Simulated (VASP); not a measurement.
Data:

```
Os
1.0
    1.35985    -2.35534     0.00000
    1.35985     2.35534     0.00000
    0.00000     0.00000     4.28714
Os
2
Cartesian
  1.35985   0.78511   1.07179
  1.35985  -0.78511   3.21536
```

Calculation: LDA (Ceperley-Alder, Perdew-Zunger), VASP's LDA PAW potentials (set 64) (plane waves; VASP). Settings: 480 eV cut-off, 18×18×10 Γ-centred mesh, first-order Methfessel-Paxton smearing of 0.10 eV, potentials Os.

Unless said otherwise, spin-orbit coupling is left out, though it shifts the bands of the heavy elements here.

Each row applies one change to this cell, which was relaxed at other settings and keeps the small stress of the first row; at a fixed cut-off the stress holds a Pulay part, so it need not integrate to ΔE exactly. Stress is in GPa, positive when the cell is compressed.

| change | ΔE (meV/atom) | σxx | σyy | σzz | largest shear component, with its sign (GPa) | largest force (eV/Å) |
|---|---|---|---|---|---|---|
| none | 0.0 | -0.68 | -0.68 | 1.35 | 0.00 | 0.000 |
| isotropic strain of +0.5 % | 4.1 | -7.07 | -7.07 | -5.58 | 0.00 | 0.000 |
| isotropic strain of -0.5 % | 4.7 | 6.22 | 6.22 | 8.85 | 0.00 | 0.000 |
| isotropic strain of +1.0 % | [?] | [?] | [?] | [?] | [?] | [?] |
| isotropic strain of -1.0 % | 18.7 | 13.68 | 13.68 | 16.94 | 0.00 | 0.000 |
| isotropic strain of +1.5 % | 36.7 | -18.40 | -18.40 | -17.91 | 0.00 | 0.000 |
| isotropic strain of -1.5 % | [?] | [?] | [?] | [?] | [?] | [?] |
| isotropic strain of +2.0 % | 64.2 | -23.41 | -23.41 | -23.36 | 0.00 | 0.000 |
| isotropic strain of -2.0 % | 76.7 | 30.39 | 30.39 | 35.07 | 0.00 | 0.000 |
| isotropic strain of +2.5 % | 98.7 | -28.02 | -28.02 | -28.38 | 0.00 | 0.000 |
| isotropic strain of -2.5 % | 122.0 | 39.73 | 39.73 | 45.18 | 0.00 | 0.000 |
| isotropic strain of +3.0 % | 139.6 | -32.24 | -32.24 | -32.98 | 0.00 | 0.000 |
| isotropic strain of -3.0 % | 178.9 | 49.76 | 49.76 | 56.06 | 0.00 | 0.000 |

Question: What belongs in the gaps?

Answer: 
- isotropic strain of -1.5 %, ΔE (meV/atom): 42.5
- isotropic strain of -1.5 %, σxx: 21.72
- isotropic strain of -1.5 %, σyy: 21.72
- isotropic strain of -1.5 %, σzz: 25.67
- isotropic strain of -1.5 %, largest shear component, with its sign (GPa): 0.00
- isotropic strain of -1.5 %, largest force (eV/Å): 0.000
- isotropic strain of +1.0 %, ΔE (meV/atom): 16.5
- isotropic strain of +1.0 %, σxx: -12.96
- isotropic strain of +1.0 %, σyy: -12.96
- isotropic strain of +1.0 %, σzz: -11.99
- isotropic strain of +1.0 %, largest shear component, with its sign (GPa): 0.00
- isotropic strain of +1.0 %, largest force (eV/Å): 0.000

Failed runs are left out, and for metals the shear rows, which the mesh's noise covers.

The compound is Os in the hcp structure.
